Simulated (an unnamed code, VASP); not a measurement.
# One calculation of AlCl, two programs

INCAR

```
PREC = Accurate
ENCUT = 600
EDIFF = 1E-6
ISMEAR = -1
SIGMA = 0.05
LREAL = False
LASPH = True
NELM = 80
ALGO = Normal
ISIF = 3
LWAVE = False
LCHARG = False
GGA = PS
IBRION = 2
NSW = 40
EDIFFG = -0.005
```

Contents of KPOINTS:

```
Automatic mesh
0
Gamma
  8 8 8
```

File POSCAR:

```
AlCl
1.0
    0.0000000000      2.8486347600      2.8486347600
    2.8486347600      0.0000000000      2.8486347600
    2.8486347600      2.8486347600      0.0000000000
Al Cl
1 1
Direct
    0.5000000000      0.5000000000      0.5000000000
    0.0000000000      0.0000000000      0.0000000000
```

Contents of input.yaml:

```yaml
crystal:
  lattice:
    - [0.0, 2.84863476, 2.84863476]
    - [2.84863476, 0.0, 2.84863476]
    - [2.84863476, 2.84863476, 0.0]
  atoms:
    - { symbol: Al, position: [0.5, 0.5, 0.5] }
    - { symbol: Cl, position: [0.0, 0.0, 0.0] }
hamiltonian:
  xc: pbesol
  pseudopotentials: { kind: paw }
kpoints:
  mp_grid: { grid: [8, 8, 8] }
scf:
  occupations: { method: fermi_dirac, width: 0.05 }
output:
  forces: true
  stress: true
  eigenvalues: true
  write_density: true
  write_potential: true
  elf: true
  volumetric_format: npy
relax:
  f_tol: 0.01
  max_steps: 40
  cell: { stress_tol: 0.05 }
```

The cell was built by a generator and needn't be a form met in nature.

Alike in both runs: task relaxation of cell and atoms; functional PBEsol; k mesh 8 × 8 × 8; occupations fermi-dirac, width 0.05 eV; no spin polarisation.

|  | VASP | unnamed code |
| --- | --- | --- |
| version | VASP 6.6.1 | unnamed code |
| potentials or method | VASP PAW PBE potentials, release 64 (Al, Cl) | unnamed-code PAW |
| plane-wave cutoff (eV) | 600 | 420 |
| valence electrons in the cell | 10 | 10 |

The unnamed code gave:

- gap on the k mesh at the Fermi level, each at its own relaxed structure (eV): 0.01
- relaxed volume (Å³/atom): 25.98
- relaxed cell length with the largest relative difference (Å): 4.189
- energy change over the relaxation (meV/atom): -27

Problem. Estimate VASP's values.

Solution. gap on the k mesh at the Fermi level, each at its own relaxed structure (eV): 0.02; relaxed volume (Å³/atom): 26.00; relaxed cell length with the largest relative difference (Å): 4.190; energy change over the relaxation (meV/atom): -28.

Caveats: the PAW data sets were made with another functional, which shifts forces and pressure a little (VASP); the plane-wave basis is chosen anew once the cell has moved, so the energies of steps on either side of that aren't comparable (unnamed code); the PAW data sets come from PBE, with cores solved anew for the run's functional, which leaves a small shift of forces and pressure (unnamed code). PBEsol gaps usually lie below the measured ones, often by a third to a half. A k mesh can miss the band edges.

Run times:

|  | VASP | unnamed code |
| --- | --- | --- |
| wall time | not given | 4 s |
| run on | 1 core | 2 threads |
| processor | Intel Xeon 6975P-C (Granite Rapids) | Arm Neoverse V1 |
| launch command | `mpirun -np 1 vasp_std > vasp.out` | `dft run input.yaml --threads 2 --pin off --max-ram 5632MiB --backend cpu --events-out ev --progress --plain --runs-dir out` |

Each time is that of a single run on a host shared with other jobs, which can slow it. The unnamed code's time covers its whole relaxation, of 5 steps. The unnamed code was a development build.
